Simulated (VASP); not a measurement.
Level of theory: vdW-DF2, VASP's PBE PAW potentials (set 64) (plane waves; VASP).

VASP ran on this input.

**INCAR**
```
AGGAC=0.0
ALGO=Normal
EDIFF=1E-7
EDIFFG=-0.01
ENCUT=520
GGA=ML
IBRION=2
ISIF=4
ISMEAR=0
LASPH=.TRUE.
LCHARG=.FALSE.
LREAL=.FALSE.
LUSE_VDW=.TRUE.
LWAVE=.FALSE.
NELM=100
NSW=30
PREC=Accurate
SIGMA=0.05
SYSTEM=SiC
ZAB_VDW=-1.8867
```

### POSCAR
```
SiC
1
    1.5772295238    -2.7318414139     0.0000000000
    1.5772295238     2.7318414139     0.0000000000
    0.0000000000     0.0000000000     5.1834102312
Si C
2 2
Direct
  0.6666670000   0.3333330000   0.4997055745
  0.3333330000   0.6666670000   0.9997055745
  0.6666670000   0.3333330000   0.8752944255
  0.3333330000   0.6666670000   0.3752944255
```

File KPOINTS:
```
Automatic
0
G
 8 8 5
0 0 0
```

POTCAR, in this order: Si C (PBE.64 set). Program: vasp_std.

Output of the run:

**OUTCAR**
```
 ion  position               nearest neighbor table
   1  0.667  0.333  0.500-   4 1.93   4 1.93   4 1.93   3 1.95
   2  0.333  0.667  1.000-   3 1.93   3 1.93   3 1.93   4 1.95
   3  0.667  0.333  0.875-   2 1.93   2 1.93   2 1.93   1 1.95
   4  0.333  0.667  0.375-   1 1.93   1 1.93   1 1.93   2 1.95
  LATTYP: Found a hexagonal cell.
 ALAT       =     3.1544588254
 C/A-ratio  =     1.6432011061
 Subroutine PRICEL returns:
 Original cell was already a primitive cell.
 Subroutine GETGRP returns: Found 12 space group operations
The static configuration has the point symmetry C_3v.
 The point group associated with its full space group is C_6v.
The dynamic configuration has the point symmetry C_3v.
 Subroutine INISYM returns: Found 12 space group operations
 Subroutine IBZKPT returns following result:
 Found     30 irreducible k-points:

 Following reciprocal coordinates:
            Coordinates               Weight
  0.000000  0.000000  0.000000      1.000000
  0.125000  0.000000  0.000000      6.000000
  0.250000  0.000000  0.000000      6.000000
  0.375000  0.000000  0.000000      6.000000
  0.500000  0.000000  0.000000      3.000000
  0.125000  0.125000  0.000000      6.000000
  0.250000  0.125000  0.000000     12.000000
  0.375000  0.125000  0.000000     12.000000
  0.250000  0.250000  0.000000      6.000000
  0.375000  0.250000  0.000000      6.000000
  0.000000  0.000000  0.200000      2.000000
  0.125000  0.000000  0.200000     12.000000
  0.250000  0.000000  0.200000     12.000000
  0.375000  0.000000  0.200000     12.000000
  0.500000  0.000000  0.200000      6.000000
  0.125000  0.125000  0.200000     12.000000
  0.250000  0.125000  0.200000     24.000000
  0.375000  0.125000  0.200000     24.000000
  0.250000  0.250000  0.200000     12.000000
  0.375000  0.250000  0.200000     12.000000
  0.000000  0.000000  0.400000      2.000000
  0.125000  0.000000  0.400000     12.000000
  0.250000  0.000000  0.400000     12.000000
  0.375000  0.000000  0.400000     12.000000
  0.500000  0.000000  0.400000      6.000000
  0.125000  0.125000  0.400000     12.000000
  0.250000  0.125000  0.400000     24.000000
  0.375000  0.125000  0.400000     24.000000
  0.250000  0.250000  0.400000     12.000000
  0.375000  0.250000  0.400000     12.000000
   k-points           NKPTS =     30   k-points in BZ     NKDIM =     30   number of bands    NBANDS=     12
   number of dos      NEDOS =    301   number of ions     NIONS =      4
   total plane-waves  NPLWV =  23040
   dimension x,y,z NGX =    24 NGY =   24 NGZ =   40
   dimension x,y,z NGXF=    48 NGYF=   48 NGZF=   80
   ions per type =               2   2
   PREC   = accura    normal or accurate (medium, high low for compatibility)
   ISTART =      0    job   : 0-new  1-cont  2-samecut
   ICHARG =      2    charge: 1-file 2-atom 10-const
   ISPIN  =      1    spin polarized calculation?
   LNONCOLLINEAR =      F non collinear calculations
   LSORBIT =      F    spin-orbit coupling
   INIWAV =      1    electr: 0-lowe 1-rand  2-diag
   ENCUT  =  520.0 eV  38.22 Ry    6.18 a.u.   5.87  5.87  9.64*2*pi/ulx,y,z
   NELM   =    100;   NELMIN=  2; NELMDL= -5     # of ELM steps
   EDIFF  = 0.1E-06   stopping-criterion for ELM
   LREAL  =      F    real-space projection
   NLSPLINE    = F    spline interpolate recip. space projectors
   LMAXMIX     =    2 max onsite mixed and CHGCAR
   VOSKOWN=      0    Vosko Wilk Nusair interpolation
   EDIFFG = -.1E-01   stopping-criterion for IOM
   NSW    =     30    number of steps for IOM
   NBLOCK =      1;   KBLOCK =     30    inner block; outer block
   IBRION =      2    ionic relax: 0-MD 1-quasi-New 2-CG
   NFREE  =      1    steps in history (QN), initial steepest desc. (CG)
...
```

**OSZICAR**
```
       N       E                     dE             d eps       ncg     rms          rms(c)
DAV:   1     0.448632687493E+02    0.44863E+02   -0.73400E+03   720   0.118E+03
DAV:   2    -0.239753086886E+02   -0.68839E+02   -0.63497E+02  1108   0.188E+02
DAV:   3    -0.272985239279E+02   -0.33232E+01   -0.33065E+01   944   0.416E+01
DAV:   4    -0.273448560722E+02   -0.46332E-01   -0.46263E-01   904   0.571E+00
DAV:   5    -0.273459078930E+02   -0.10518E-02   -0.10516E-02   932   0.820E-01    0.116E+01
DAV:   6    -0.230993378709E+02    0.42466E+01   -0.15349E+01   876   0.250E+01    0.409E+00
DAV:   7    -0.231797806484E+02   -0.80443E-01   -0.11072E+00   952   0.721E+00    0.235E+00
DAV:   8    -0.231946290716E+02   -0.14848E-01   -0.10392E-01   820   0.284E+00    0.535E-01
DAV:   9    -0.231952845850E+02   -0.65551E-03   -0.11788E-02   924   0.954E-01    0.237E-01
DAV:  10    -0.231951252038E+02    0.15938E-03   -0.40563E-03   868   0.427E-01    0.735E-02
DAV:  11    -0.231951939386E+02   -0.68735E-04   -0.40312E-04   820   0.198E-01    0.381E-02
DAV:  12    -0.231951977289E+02   -0.37903E-05   -0.11219E-05   936   0.315E-02    0.143E-02
DAV:  13    -0.231951991180E+02   -0.13891E-05   -0.16117E-06   876   0.848E-03    0.256E-03
DAV:  14    -0.231951995586E+02   -0.44059E-06   -0.93786E-07   900   0.669E-03    0.706E-04
DAV:  15    -0.231951997453E+02   -0.18671E-06   -0.35017E-08   524   0.160E-03    0.409E-04
DAV:  16    -0.231951997266E+02    0.18719E-07   -0.83043E-09   512   0.768E-04
   1 F= -.23195200E+02 E0= -.23195200E+02  d E =-.231952E+02
       N       E                     dE             d eps       ncg     rms          rms(c)
DAV:   1    -0.231953061865E+02   -0.10644E-03   -0.62147E-03   900   0.659E-01    0.515E-02
DAV:   2    -0.231952575232E+02    0.48663E-04   -0.23261E-04   904   0.133E-01    0.286E-02
DAV:   3    -0.231952254138E+02    0.32109E-04   -0.68837E-05   924   0.705E-02    0.508E-03
DAV:   4    -0.231952262944E+02   -0.88055E-06   -0.10258E-05   872   0.230E-02    0.320E-03
DAV:   5    -0.231952261517E+02    0.14267E-06   -0.23583E-07   744   0.491E-03    0.857E-04
DAV:   6    -0.231952261439E+02    0.78579E-08   -0.87236E-08   480   0.242E-03
   2 F= -.23195226E+02 E0= -.23195226E+02  d E =-.264172E-04
       N       E                     dE             d eps       ncg     rms          rms(c)
DAV:   1    -0.231952575214E+02   -0.31370E-04   -0.95574E-04   904   0.259E-01    0.202E-02
DAV:   2    -0.231952502481E+02    0.72733E-05   -0.35669E-05   900   0.520E-02    0.112E-02
DAV:   3    -0.231952450594E+02    0.51887E-05   -0.10610E-05   920   0.277E-02    0.199E-03
DAV:   4    -0.231952451231E+02   -0.63730E-07   -0.15840E-06   872   0.904E-03    0.126E-03
DAV:   5    -0.231952451154E+02    0.76732E-08   -0.34043E-08   516   0.191E-03
   3 F= -.23195245E+02 E0= -.23195245E+02  d E =-.453888E-04
```

File OUTCAR:
```
------------------------ aborting loop because EDIFF is reached ----------------------------------------
  FORCE on cell =-STRESS in cart. coord.  units (eV):
  Direction    XX          YY          ZZ          XY          YZ          ZX
  --------------------------------------------------------------------------------------
  Total       -1.4932159     -1.4932157     -1.4899265     -0.0000000      0.0000000      0.0000000
  in kB      -53.5595894    -53.5595796    -53.4416011     -0.0000000      0.0000000      0.0000000
  external PRESSURE =     -53.5202567 kB  Pullay stress =       0.0000000 kB
  volume of cell :       44.67
      direct lattice vectors                 reciprocal lattice vectors
     1.576715910 -2.730951815  0.000000000     0.317114831 -0.183086350  0.000000000
     1.576715910  2.730951815  0.000000000     0.317114831  0.183086350  0.000000000
     0.000000000  0.000000000  5.186787753     0.000000000  0.000000000  0.192797556
  FREE ENERGIE OF THE ION-ELECTRON SYSTEM (eV)
  ---------------------------------------------------
  free  energy   TOTEN  =       -23.1952451154 eV

  energy  without entropy=      -23.1952451154  energy(sigma->0) =      -23.19524512

 reached required accuracy - stopping structural energy minimisation
```
(Selected blocks of OUTCAR.)

File CONTCAR:
```
SiC
   1.00000000000000
     1.5767159099947181   -2.7309518145616023    0.0000000000000000
     1.5767159099947181    2.7309518145616023    0.0000000000000000
     0.0000000000000000    0.0000000000000000    5.1867877527835997
  Si              C
     2     2
Direct
     0.6666669999999968    0.3333330000000032    0.4996716379704266
     0.3333330000000032    0.6666669999999968    0.9996716379704267
     0.6666669999999968    0.3333330000000032    0.8753283620295733
     0.3333330000000032    0.6666669999999968    0.3753283620295734
```

The compound is SiC in the wurtzite structure, the rare 2H polytype. This cell is one point of a volume scan, at 1.03 of the reference volume. Symmetry was kept, so distortions that lower it aren't found.
